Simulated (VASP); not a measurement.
These are PBE GGA with D3 dispersion (Becke-Johnson damping), VASP's PBE PAW potentials (set 64) (plane waves; VASP 6.6.1) values and carry that method's errors.

VASP input:

INCAR:
```
SYSTEM = Si2H6
PREC = Normal
ENCUT = 450
EDIFF = 1E-5
NELM = 100
ALGO = Normal
LREAL = Auto
LASPH = .TRUE.
ISMEAR = 0
SIGMA = 0.05
GGA = PE
IVDW = 12
LWAVE = .TRUE.
LCHARG = .FALSE.
NELMIN = 4
SYMPREC = 1E-4
IBRION = 2
ISIF = 2
NSW = 70
EDIFFG = -0.03
```

File POSCAR:
```
Si2H6
1
   12.0000000000     0.0000000000     0.0000000000
    0.0000000000    12.5000000000     0.0000000000
    0.0000000000     0.0000000000    13.0000000000
Si H
2 6
Direct
  0.5000000000   0.5000000000   0.5898220000
  0.5000000000   0.5000000000   0.4101780000
  0.5000000000   0.6114630000   0.6296940000
  0.3994480000   0.4442690000   0.6296940000
  0.6005520000   0.4442690000   0.6296940000
  0.5000000000   0.3885370000   0.3703060000
  0.3994480000   0.5557310000   0.3703060000
  0.6005520000   0.5557310000   0.3703060000
```

**KPOINTS**
```
K-points
0
G
  1 1 1
0 0 0
```

POTCAR, in this order: Si H (PBE.64 set). Program: vasp_gam.

What VASP printed:

OUTCAR:
```
 ion  position               nearest neighbor table
   1  0.500  0.500  0.590-   4 1.49   5 1.49   3 1.49   2 2.34
   2  0.500  0.500  0.410-   7 1.49   8 1.49   6 1.49   1 2.34
   3  0.500  0.611  0.630-   1 1.49
   4  0.399  0.444  0.630-   1 1.49
   5  0.601  0.444  0.630-   1 1.49
   6  0.500  0.389  0.370-   2 1.49
   7  0.399  0.556  0.370-   2 1.49
   8  0.601  0.556  0.370-   2 1.49
  LATTYP: Found a simple orthorhombic cell.
 ALAT       =    12.0000000000
 B/A-ratio  =     1.0416666667
 C/A-ratio  =     1.0833333333
 Subroutine PRICEL returns:
 Original cell was already a primitive cell.
 Subroutine GETGRP returns: Found  4 space group operations
The static configuration has the point symmetry C_2h.
The dynamic configuration has the point symmetry C_2h.
 Subroutine INISYM returns: Found  4 space group operations
 Subroutine IBZKPT returns following result:
 Found      1 irreducible k-points:

 Following reciprocal coordinates:
            Coordinates               Weight
  0.000000  0.000000  0.000000      1.000000
   k-points           NKPTS =      1   k-points in BZ     NKDIM =      1   number of bands    NBANDS=     12
   number of dos      NEDOS =    301   number of ions     NIONS =      8
   total plane-waves  NPLWV = 313600
   dimension x,y,z NGX =    64 NGY =   70 NGZ =   70
   dimension x,y,z NGXF=   128 NGYF=  140 NGZF=  140
   ions per type =               2   6
   PREC   = normal    normal or accurate (medium, high low for compatibility)
   ISTART =      0    job   : 0-new  1-cont  2-samecut
   ICHARG =      2    charge: 1-file 2-atom 10-const
   ISPIN  =      1    spin polarized calculation?
   LNONCOLLINEAR =      F non collinear calculations
   LSORBIT =      F    spin-orbit coupling
   INIWAV =      1    electr: 0-lowe 1-rand  2-diag
   ENCUT  =  450.0 eV  33.07 Ry    5.75 a.u.  20.76 21.62 22.49*2*pi/ulx,y,z
   NELM   =    100;   NELMIN=  4; NELMDL= -5     # of ELM steps
   EDIFF  = 0.1E-04   stopping-criterion for ELM
   LREAL  =      T    real-space projection
   NLSPLINE    = F    spline interpolate recip. space projectors
   LMAXMIX     =    2 max onsite mixed and CHGCAR
   VOSKOWN=      0    Vosko Wilk Nusair interpolation
   EDIFFG = -.3E-01   stopping-criterion for IOM
   NSW    =     70    number of steps for IOM
   NBLOCK =      1;   KBLOCK =     70    inner block; outer block
   IBRION =      2    ionic relax: 0-MD 1-quasi-New 2-CG
   NFREE  =      1    steps in history (QN), initial steepest desc. (CG)
   ISIF   =      2    stress and relaxation
   ISYM   =      2    0-nonsym 1-usesym 2-fastsym
   TEIN   =    0.0    initial temperature
   TEBEG  =    0.0;   TEEND  =   0.0 temperature during run
   SMASS  =  -3.00    Nose mass-parameter (am)
   PSTRESS=    0.0 pullay stress
   NELECT =      14.0000    total number of electrons
   EFERMI =   0.00;   METHOD = LEGACY
   ISMEAR =     0;   SIGMA  =   0.05  broadening in eV -4-tet -1-fermi 0-gaus
   IALGO  =     38    algorithm
   LDIAG  =      T    sub-space diagonalisation (order eigenvalues)
   IMIX   =      4    mixing-type and parameters
     AMIX     =   0.40;   BMIX     =  1.00
     AMIX_MAG =   1.60;   BMIX_MAG =  1.00
     AMIN     =   0.10
   GGA     = PE    functional components
   VOSKOWN =     0    Vosko Wilk Nusair interpolation
   LHFCALC =     F    Hartree Fock is set to
   LHFONE  =     F    Hartree Fock one center treatment
   AEXX    =    0.0000 exact exchange contribution
   IVDW    =    12    specifies the selected vdW correction
   LEPSILON=     F    determine dielectric tensor
   LRPA    =     F    only Hartree local field effects (RPA)
  energy-cutoff  :      450.00
  volume of cell :     1950.00
...
```

### OSZICAR
```
       N       E                     dE             d eps       ncg     rms          rms(c)
DAV:   1     0.106100304256E+03    0.10610E+03   -0.24382E+03    24   0.545E+02
DAV:   2    -0.263296964938E+00   -0.10636E+03   -0.10347E+03    36   0.123E+02
DAV:   3    -0.303467489913E+02   -0.30083E+02   -0.30042E+02    32   0.740E+01
DAV:   4    -0.331119184144E+02   -0.27652E+01   -0.27514E+01    32   0.298E+01
DAV:   5    -0.331975496899E+02   -0.85631E-01   -0.85570E-01    40   0.527E+00    0.983E+00
DAV:   6    -0.317658940005E+02    0.14317E+01   -0.74484E-01    36   0.464E+00    0.558E+00
DAV:   7    -0.309572736726E+02    0.80862E+00   -0.17002E+00    36   0.690E+00    0.719E-01
DAV:   8    -0.309465882735E+02    0.10685E-01   -0.50473E-02    36   0.145E+00    0.317E-01
DAV:   9    -0.309402452384E+02    0.63430E-02   -0.67752E-03    40   0.408E-01    0.162E-01
DAV:  10    -0.309378653188E+02    0.23799E-02   -0.22617E-03    28   0.263E-01    0.762E-02
DAV:  11    -0.309368206529E+02    0.10447E-02   -0.20013E-03    24   0.222E-01    0.644E-02
DAV:  12    -0.309413340296E+02   -0.45134E-02   -0.17411E-03    28   0.172E-01    0.279E-02
DAV:  13    -0.309465041817E+02   -0.51702E-02   -0.10623E-03    40   0.157E-01    0.203E-02
DAV:  14    -0.309477856624E+02   -0.12815E-02   -0.14112E-04    40   0.590E-02    0.102E-02
DAV:  15    -0.309485377655E+02   -0.75210E-03   -0.84039E-05    28   0.382E-02    0.888E-03
DAV:  16    -0.309487355930E+02   -0.19783E-03   -0.27107E-05    28   0.229E-02    0.286E-03
DAV:  17    -0.309488925380E+02   -0.15694E-03   -0.75405E-06    32   0.137E-02    0.262E-03
DAV:  18    -0.309489041944E+02   -0.11656E-04   -0.54450E-07    40   0.380E-03    0.129E-03
DAV:  19    -0.309489238124E+02   -0.19618E-04   -0.65233E-07    24   0.354E-03    0.909E-04
DAV:  20    -0.309489275732E+02   -0.37608E-05   -0.11029E-07    32   0.171E-03
   1 F= -.31087152E+02 E0= -.31087152E+02  d E =-.310872E+02
       N       E                     dE             d eps       ncg     rms          rms(c)
DAV:   1    -0.309521936597E+02   -0.32698E-02   -0.10861E-01    28   0.266E+00    0.136E-01
DAV:   2    -0.309520034362E+02    0.19022E-03   -0.10655E-03    36   0.225E-01    0.707E-02
DAV:   3    -0.309518918762E+02    0.11156E-03   -0.36747E-04    36   0.812E-02    0.207E-02
DAV:   4    -0.309518945706E+02   -0.26944E-05   -0.79072E-06    32   0.150E-02
   2 F= -.31090016E+02 E0= -.31090016E+02  d E =-.286420E-02
       N       E                     dE             d eps       ncg     rms          rms(c)
DAV:   1    -0.309519123110E+02   -0.20435E-04   -0.15938E-04    32   0.980E-02    0.463E-03
DAV:   2    -0.309519145675E+02   -0.22565E-05   -0.16600E-06    40   0.902E-03    0.206E-03
DAV:   3    -0.309519175453E+02   -0.29778E-05   -0.38620E-07    24   0.269E-03    0.819E-04
DAV:   4    -0.309519203454E+02   -0.28000E-05   -0.15890E-07    36   0.168E-03
   3 F= -.31090039E+02 E0= -.31090039E+02  d E =-.288646E-02
       N       E                     dE             d eps       ncg     rms          rms(c)
DAV:   1    -0.309527544103E+02   -0.83686E-03   -0.22873E-02    24   0.112E+00    0.715E-02
DAV:   2    -0.309528435502E+02   -0.89140E-04   -0.11255E-03    32   0.239E-01    0.345E-02
DAV:   3    -0.309528379246E+02    0.56257E-05   -0.62535E-05    40   0.544E-02    0.166E-02
DAV:   4    -0.309528408661E+02   -0.29415E-05   -0.10166E-05    40   0.197E-02
   4 F= -.31090787E+02 E0= -.31090787E+02  d E =-.748691E-03
```

File OUTCAR:
```
------------------------ aborting loop because EDIFF is reached ----------------------------------------
 Edisp (eV)   -0.13795
  FORCE on cell =-STRESS in cart. coord.  units (eV):
  Direction    XX          YY          ZZ          XY          YZ          ZX
  --------------------------------------------------------------------------------------
  Total      -0.17269    -0.18147    -0.14879     0.00000     0.00425     0.00000
  in kB      -0.14189    -0.14910    -0.12225     0.00000     0.00349     0.00000
  external pressure =       -0.14 kB  Pullay stress =        0.00 kB
  volume of cell :     1950.00
      direct lattice vectors                 reciprocal lattice vectors
    12.000000000  0.000000000  0.000000000     0.083333333  0.000000000  0.000000000
     0.000000000 12.500000000  0.000000000     0.000000000  0.080000000  0.000000000
     0.000000000  0.000000000 13.000000000     0.000000000  0.000000000  0.076923077
 POSITION                                       TOTAL-FORCE (eV/Angst)
 -----------------------------------------------------------------------------------
      6.00000      6.25027      7.67178         0.000000     -0.003551     -0.008281
      6.00000      6.24973      5.32822         0.000000      0.003551      0.008281
      6.00000      7.65212      8.18868         0.000000      0.001177      0.007196
      4.78581      5.54903      8.18866         0.001428      0.001561      0.006559
      7.21419      5.54903      8.18866        -0.001428      0.001561      0.006559
      6.00000      4.84788      4.81132         0.000000     -0.001177     -0.007196
      4.78581      6.95097      4.81134         0.001428     -0.001561     -0.006559
      7.21419      6.95097      4.81134        -0.001428     -0.001561     -0.006559
 -----------------------------------------------------------------------------------
    total drift:                                0.000000     -0.000000     -0.000000
  FREE ENERGIE OF THE ION-ELECTRON SYSTEM (eV)
  ---------------------------------------------------
  free  energy   TOTEN  =       -31.0907874283 eV

  energy  without entropy=      -31.0907874283  energy(sigma->0) =      -31.09078743

 reached required accuracy - stopping structural energy minimisation
```
(Selected blocks of OUTCAR.)

**CONTCAR**
```
Si2H6
   1.00000000000000
    12.0000000000000000    0.0000000000000000    0.0000000000000000
     0.0000000000000000   12.5000000000000000    0.0000000000000000
     0.0000000000000000    0.0000000000000000   13.0000000000000000
  Si              H
     2     6
Direct
     0.5000000000000000    0.5000218126038364    0.5901368925149272
     0.5000000000000000    0.4999781873961636    0.4098631074850730
     0.5000000000000000    0.6121695508010944    0.6298982587862613
     0.3988174367380885    0.4439224353496317    0.6298972800033317
     0.6011825632619116    0.4439224353496317    0.6298972800033317
     0.5000000000000000    0.3878304491989055    0.3701017412137387
     0.3988174367380885    0.5560775646503684    0.3701027199966682
     0.6011825632619116    0.5560775646503684    0.3701027199966682
```

The cell is a molecule in a box.
